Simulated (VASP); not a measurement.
# ScAg8 in VASP: single point with LDA

Aim: the single point of ScAg8 with LDA.

All numbers are computed with VASP 6.6.1; they aren't measurements. Logs are shortened: lines on timing, memory, paths and dates and some standing lists are left out, and cuts for length are marked.

**1. The cell of the first run**

The cell holds a slab with vacuum, 18 atoms: a = 5.784 Å, b = 5.784 Å, c = 27.178 Å, α = 90.00°, β = 90.00°, γ = 90.00°.

**2. Single point, LDA**

The input, INCAR:

```
SYSTEM = ScAg8
PREC     = Accurate       ! precision mode
ENCUT    = 520            ! plane-wave cutoff, eV
EDIFF    = 1E-6           ! SCF threshold, eV
ISMEAR   = -1             ! smearing method
SIGMA    = 0.1            ! smearing width, eV
LREAL    = Auto         
LASPH    = .TRUE.         ! aspherical terms in the spheres
NELM     = 100            ! most SCF steps
ALGO     = Normal         ! electronic algorithm
ISIF     = 2              ! what is computed and relaxed
LWAVE    = .FALSE.        ! write WAVECAR
LCHARG   = .FALSE.        ! write CHGCAR
LDIPOL   = .TRUE.       
IDIPOL   = 3            
DIPOL    = 0.5 0.5 0.465
NBANDS   = 114            ! bands
```

The input, KPOINTS:

```
regular mesh
0
G
  5 5 1
  0 0 0
```

The input, POSCAR:

```
ScAg8
1.0
    5.7841334702      0.0000000000      0.0000000000
    0.0000000000      5.7841334702      0.0000000000
    0.0000000000      0.0000000000     27.1783312559
Ag Sc
16 2
Direct
    0.2500000000      0.2500000000      0.3311461589
    0.0000000000      0.0000000000      0.4063899250
    0.2500000000      0.2500000000      0.4768506174
    0.0000000000      0.0000000000      0.5399558170
    0.2500000000      0.7500000000      0.3311461589
    0.0000000000      0.5000000000      0.4063899250
    0.2500000000      0.7500000000      0.4768506174
    0.0000000000      0.5000000000      0.5855076714
    0.7500000000      0.2500000000      0.3311461589
    0.5000000000      0.0000000000      0.4063899250
    0.7500000000      0.2500000000      0.4768506174
    0.5000000000      0.0000000000      0.5855076714
    0.7500000000      0.7500000000      0.3311461589
    0.5000000000      0.5000000000      0.4063899250
    0.7500000000      0.7500000000      0.4768506174
    0.5000000000      0.5000000000      0.5399558170
    0.0000000000      0.0000000000      0.6297794756
    0.5000000000      0.5000000000      0.6297794756
```

Potentials or basis: VASP PAW LDA potentials, release 64 (Ag, Sc_sv).

Launch:

```bash
$ cat potpaw_LDA.64/Ag/POTCAR potpaw_LDA.64/Sc_sv/POTCAR > POTCAR
$ mpirun -np 1 vasp_std > vasp.out
```

OUTCAR:

```text
SYSTEM = ScAg8
   PREC = Accurate
   ENCUT = 520
   EDIFF = 1E-6
   ISMEAR = -1
   LREAL = Auto
   LASPH = .TRUE.
   NELM = 100
   ISIF = 2

 ion  position               nearest neighbor table
   1  0.250  0.250  0.331-   2 2.89   6 2.89  10 2.89  14 2.89   5 2.89   9 2.89   5 2.89   9 2.89

   2  0.000  0.000  0.406-   3 2.80   7 2.80  11 2.80  15 2.80   9 2.89   5 2.89  13 2.89   1 2.89
                            10 2.89   6 2.89   6 2.89  10 2.89
   3  0.250  0.250  0.477-   4 2.67  16 2.67   6 2.80  10 2.80  14 2.80   2 2.80   7 2.89  11 2.89
                             7 2.89  11 2.89   8 3.59  12 3.59
   4  0.000  0.000  0.540-  17 2.44   7 2.67  11 2.67  15 2.67   3 2.67   8 3.15  12 3.15   8 3.15
                            12 3.15
   5  0.250  0.750  0.331-   2 2.89   6 2.89  10 2.89  14 2.89  13 2.89   1 2.89   1 2.89  13 2.89

   6  0.000  0.500  0.406-   3 2.80   7 2.80  11 2.80  15 2.80   9 2.89   5 2.89  13 2.89   1 2.89
                            14 2.89   2 2.89   2 2.89  14 2.89
   7  0.250  0.750  0.477-   4 2.67  16 2.67   6 2.80  10 2.80  14 2.80   2 2.80  15 2.89   3 2.89
                             3 2.89  15 2.89  12 3.59   8 3.59
   8  0.000  0.500  0.586-  17 3.13  18 3.13  17 3.13  18 3.13   4 3.15   4 3.15  16 3.15  16 3.15
                            15 3.59   3 3.59   7 3.59  11 3.59
   9  0.750  0.250  0.331-   2 2.89   6 2.89  10 2.89  14 2.89  13 2.89   1 2.89  13 2.89   1 2.89
[... 9 lines left out ...]
  14  0.500  0.500  0.406-   3 2.80   7 2.80  11 2.80  15 2.80   9 2.89   5 2.89  13 2.89   1 2.89
                            10 2.89   6 2.89  10 2.89   6 2.89
  15  0.750  0.750  0.477-   4 2.67  16 2.67   6 2.80  10 2.80  14 2.80   2 2.80   7 2.89  11 2.89
                            11 2.89   7 2.89   8 3.59  12 3.59
  16  0.500  0.500  0.540-  18 2.44   7 2.67  11 2.67  15 2.67   3 2.67   8 3.15  12 3.15  12 3.15
                             8 3.15
  17  0.000  0.000  0.630-   4 2.44   8 3.13  12 3.13   8 3.13  12 3.13
  18  0.500  0.500  0.630-  16 2.44  12 3.13   8 3.13  12 3.13   8 3.13

  LATTYP: Found a simple tetragonal cell.
 ALAT       =     5.7841334702
 C/A-ratio  =     4.6987731863

  Lattice vectors:

 A1 = (   5.7841334702,   0.0000000000,   0.0000000000)
 A2 = (   0.0000000000,   5.7841334702,   0.0000000000)
 A3 = (   0.0000000000,   0.0000000000,  27.1783312559)

Analysis of symmetry for initial positions (statically):
=====================================================================
 Subroutine PRICEL returns following result:

  LATTYP: Found a simple tetragonal cell.
 ALAT       =     4.0900000001
 C/A-ratio  =     6.6450687666

  Lattice vectors:

 A1 = (   2.8920667351,  -2.8920667351,   0.0000000000)
 A2 = (   2.8920667351,   2.8920667351,   0.0000000000)
 A3 = (   0.0000000000,   0.0000000000,  27.1783312559)

   2 primitive cells build up your supercell.

 Routine SETGRP: Setting up the symmetry group for a
 simple tetragonal supercell.

 Subroutine GETGRP returns: Found  8 space group operations
 (whereof  8 operations were pure point group operations)
 out of a pool of 16 trial point group operations.

The static configuration has the point symmetry C_4v.

Analysis of symmetry for dynamics (positions and initial velocities):
=====================================================================
 Subroutine PRICEL returns following result:

  LATTYP: Found a simple tetragonal cell.
 ALAT       =     4.0900000001
 C/A-ratio  =     6.6450687666

  Lattice vectors:

 A1 = (   2.8920667351,  -2.8920667351,   0.0000000000)
 A2 = (   2.8920667351,   2.8920667351,   0.0000000000)
 A3 = (   0.0000000000,   0.0000000000,  27.1783312559)

   2 primitive cells build up your supercell.

 Routine SETGRP: Setting up the symmetry group for a
 simple tetragonal supercell.

 Subroutine GETGRP returns: Found  8 space group operations
 (whereof  8 operations were pure point group operations)
 out of a pool of 16 trial point group operations.

The dynamic configuration has the point symmetry C_4v.

 Subroutine INISYM returns: Found  8 space group operations
 (whereof  8 operations are pure point group operations),
 and found     2 'primitive' translations

----------------------------------------------------------------------------------------

                                     Primitive cell

  volume of cell :     454.6418

  direct lattice vectors                    reciprocal lattice vectors
     2.892066735 -2.892066735  0.000000000     0.172886744 -0.172886744  0.000000000
     2.892066735  2.892066735  0.000000000     0.172886744  0.172886744  0.000000000
     0.000000000  0.000000000 27.178331256     0.000000000  0.000000000  0.036794018

  length of vectors
     4.090000000  4.090000000 27.178331256     0.244498778  0.244498778  0.036794018

  position of ions in fractional coordinates (direct lattice)
     1.000000000  0.500000000  0.331146159
     0.000000000  0.000000000  0.406389925
     1.000000000  0.500000000  0.476850617
     0.000000000  0.000000000  0.539955817
     0.500000000  1.000000000  0.331146159
     0.500000000  0.500000000  0.406389925
     0.500000000  1.000000000  0.476850617
     0.500000000  0.500000000  0.585507671
     0.000000000  0.000000000  0.629779476

  ion indices of the primitive-cell ions
   primitive index   ion index
                 1           1
                 2           2
                 3           3
                 4           4
                 5           5
                 6           6
                 7           7
                 8           8
                 9          17

----------------------------------------------------------------------------------------

 KPOINTS: regular mesh

Automatic generation of k-mesh.
 Grid dimensions read from file:
 generate k-points for:    5    5    1

 Generating k-lattice:

  Cartesian coordinates                     Fractional coordinates (reciprocal lattice)
     0.034577349  0.000000000  0.000000000     0.200000000  0.000000000  0.000000000
     0.000000000  0.034577349  0.000000000     0.000000000  0.200000000  0.000000000
     0.000000000  0.000000000  0.036794018     0.000000000  0.000000000  1.000000000

  Length of vectors
     0.034577349  0.034577349  0.036794018

  Shift w.r.t. Gamma in fractional coordinates (k-lattice)
     0.000000000  0.000000000  0.000000000

 Subroutine IBZKPT returns following result:
 ===========================================

 Found      6 irreducible k-points:

 Following reciprocal coordinates:
            Coordinates               Weight
  0.000000  0.000000  0.000000      1.000000
  0.200000  0.000000  0.000000      4.000000
  0.400000  0.000000  0.000000      4.000000
  0.200000  0.200000  0.000000      4.000000
  0.400000  0.200000  0.000000      8.000000
  0.400000  0.400000  0.000000      4.000000
   k-points           NKPTS =      6   k-points in BZ     NKDIM =      6   number of bands    NBANDS=    114
   number of dos      NEDOS =    301   number of ions     NIONS =     18
   total plane-waves  NPLWV = 483840
   dimension x,y,z NGX =    48 NGY =   48 NGZ =  210
   dimension x,y,z NGXF=    96 NGYF=   96 NGZF=  420
   ions per type =              16   2
   NGX,Y,Z   is equivalent  to a cutoff of  13.80, 13.80, 12.85 a.u.
   NGXF,Y,Z  is equivalent  to a cutoff of  27.59, 27.59, 25.69 a.u.
 SYSTEM =  ScAg8
   PREC   = accura    normal or accurate (medium, high low for compatibility)
   ISTART =      0    job   : 0-new  1-cont  2-samecut
   ICHARG =      2    charge: 1-file 2-atom 10-const
   ISPIN  =      1    spin polarized calculation?
   LNONCOLLINEAR =      F non collinear calculations
   LSORBIT =      F    spin-orbit coupling
   LASPH  =      T    aspherical Exc in radial PAW
   ENCUT  =  520.0 eV  38.22 Ry    6.18 a.u.  10.75 10.75 50.53*2*pi/ulx,y,z
   NELM   =    100;   NELMIN=  2; NELMDL= -5     # of ELM steps
   EDIFF  = 0.1E-05   stopping-criterion for ELM
   LREAL  =      T    real-space projection
   EDIFFG = 0.1E-04   stopping-criterion for IOM
   NSW    =      0    number of steps for IOM
   IBRION =     -1    ionic relax: 0-MD 1-quasi-New 2-CG
   NFREE  =      0    steps in history (QN), initial steepest desc. (CG)
   ISIF   =      2    stress and relaxation
   ISYM   =      2    0-nonsym 1-usesym 2-fastsym
   POTIM  = 0.5000    time-step for ionic-motion
   TEBEG  =    0.0;   TEEND  =   0.0 temperature during run
   PSTRESS=    0.0 pullay stress
   NELECT =     198.0000    total number of electrons
   NUPDOWN=      -1.0000    fix difference up-down
   EMIN   =  10.00;   EMAX   =-10.00  energy-range for DOS
   EFERMI =   0.00;   METHOD = LEGACY
   ISMEAR =    -1;   SIGMA  =   0.10  broadening in eV -4-tet -1-fermi 0-gaus
   EFERMI_NEDOS =   21; number of points for ismear=-14 and -15
   IALGO  =     38    algorithm
   IMIX   =      4    mixing-type and parameters
     AMIX     =   0.40;   BMIX     =  1.00
     AMIX_MAG =   1.60;   BMIX_MAG =  1.00
  volume/ion in A,a.u.               =      50.52       340.90
  Fermi-wavevector in a.u.,A,eV,Ry     =   0.984910  1.861211 13.198313  0.970049
  Thomas-Fermi vector in A             =   2.116178
   LORBIT       =      0    0 simple, 1 ext, 2 COOP (PROOUT), +10 PAW based schemes
   GGA     = CA    functional components
   LHFCALC =     F    Hartree Fock is set to
   AEXX    =    0.0000 exact exchange contribution
   IVDW    =     0    specifies the selected vdW correction
   LEPSILON=     F    determine dielectric tensor
   LRPA    =     F    only Hartree local field effects (RPA)
 non-spin polarized calculation
  energy-cutoff  :      520.00
  volume of cell :      909.28
 maximum number of plane-waves:     24516
 NGX is ok and might be reduce to    48
   NGX = 21   NGY = 21   NGZ =101

 dipolmoment           0.000000      0.000000      0.011212 electrons x Angstroem

 number of electron     197.9999972 magnetization

 dipolmoment           0.000000      0.000000     -0.281500 electrons x Angstroem

 Free energy of the ion-electron system (eV)
  ---------------------------------------------------
  ext. energy  EPLUGINS =         0.00000000
  ---------------------------------------------------
  free energy    TOTEN  =       -66.04073120 eV

  energy without entropy =      -65.73092272  energy(sigma->0) =      -65.88582696

 E-fermi :   0.2195     XC(G=0):  -5.1447

 val. band max:        0.1740402315   @ k =   0.4000   0.2000   0.0000
 cond. band min:       0.2498783055   @ k =   0.4000   0.0000   0.0000
 fundamental gap:      0.0758380739
 Fermi energy:         0.2195456132

 k-point     1 :       0.0000    0.0000    0.0000
  band No.  band energies     occupation
      1     -50.0297      2.00000
      2     -50.0280      2.00000
      3     -29.0885      2.00000
      4     -29.0855      2.00000
      5     -28.9366      2.00000
      6     -28.9366      2.00000
[... 673 lines left out ...]
    110       1.6294      0.00000
    111       1.7655      0.00000
 [bands above 111 left out]

------------------------ aborting loop because EDIFF is reached ----------------------------------------

 vacuum level on the upper side and lower side of the slab       (xc-potential included)        -0.869         0.612

  FORCE on cell =-STRESS in cart. coord.  units (eV):
  Direction    XX          YY          ZZ          XY          YZ          ZX
  --------------------------------------------------------------------------------------
  -------------------------------------------------------------------------------------
  Total      -19.7456712    -19.7456712     -3.8071742      0.0000000      0.0000000      0.0000000
  in kB      -34.7922956    -34.7922956     -6.7083225      0.0000000      0.0000000      0.0000000
  external PRESSURE =     -25.4309712 kB  Pullay stress =       0.0000000 kB

 VOLUME and BASIS-vectors are now :
 -----------------------------------------------------------------------------
  energy-cutoff  :      520.00
  volume of cell :      909.28
      direct lattice vectors                 reciprocal lattice vectors
     5.784133470  0.000000000  0.000000000     0.172886744  0.000000000  0.000000000
     0.000000000  5.784133470  0.000000000     0.000000000  0.172886744  0.000000000
     0.000000000  0.000000000 27.178331256     0.000000000  0.000000000  0.036794018

 POSITION                                       TOTAL-FORCE (eV/Angst)
 -----------------------------------------------------------------------------------
      1.44603      1.44603      9.00000        -0.000000     -0.000000      0.509413
      0.00000      0.00000     11.04500        -0.000000     -0.000000     -0.498763
      1.44603      1.44603     12.96000        -0.000000      0.000000      0.001201
      0.00000      0.00000     14.67510        -0.000000     -0.000000     -0.080564
      1.44603      4.33810      9.00000        -0.000000      0.000000      0.509413
      0.00000      2.89207     11.04500         0.000000     -0.000000     -0.531008
[... 10 lines left out ...]
      0.00000      0.00000     17.11636        -0.000000      0.000000      0.093375
      2.89207      2.89207     17.11636         0.000000      0.000000      0.093375
 -----------------------------------------------------------------------------------
    total drift:                                0.000000      0.000000     -0.056480

  FREE ENERGIE OF THE ION-ELECTRON SYSTEM (eV)
  ---------------------------------------------------
  free  energy   TOTEN  =       -66.0407311953 eV

  energy  without entropy=      -65.7309227200  energy(sigma->0) =      -65.88582696

 vacuum level on the upper side and lower side of the slab         3.180         4.690
```

It took 33 min on 1 thread of Intel Xeon Platinum 8259CL at 2.50GHz (Skylake/Cascade Lake), shared host; peak memory 0.9 GiB.

Results:

- Free energy: -66.0407 eV
- Largest force: 0.531 eV/Å
- Band gap on the k mesh: zero (bands 99 and 100 overlap by 0.25 eV)

Forces on the atoms (eV/Å):
```
Ag   0.000  0.000  0.509
Ag   0.000  0.000 -0.499
Ag   0.000  0.000  0.001
Ag   0.000  0.000 -0.081
Ag   0.000  0.000  0.509
Ag   0.000  0.000 -0.531
Ag   0.000  0.000  0.001
Ag   0.000  0.000 -0.004
Ag   0.000  0.000  0.509
Ag   0.000  0.000 -0.531
Ag   0.000  0.000  0.001
Ag   0.000  0.000 -0.004
Ag   0.000  0.000  0.509
Ag   0.000  0.000 -0.499
Ag   0.000  0.000  0.001
Ag   0.000  0.000 -0.081
Sc   0.000  0.000  0.093
Sc   0.000  0.000  0.093
```
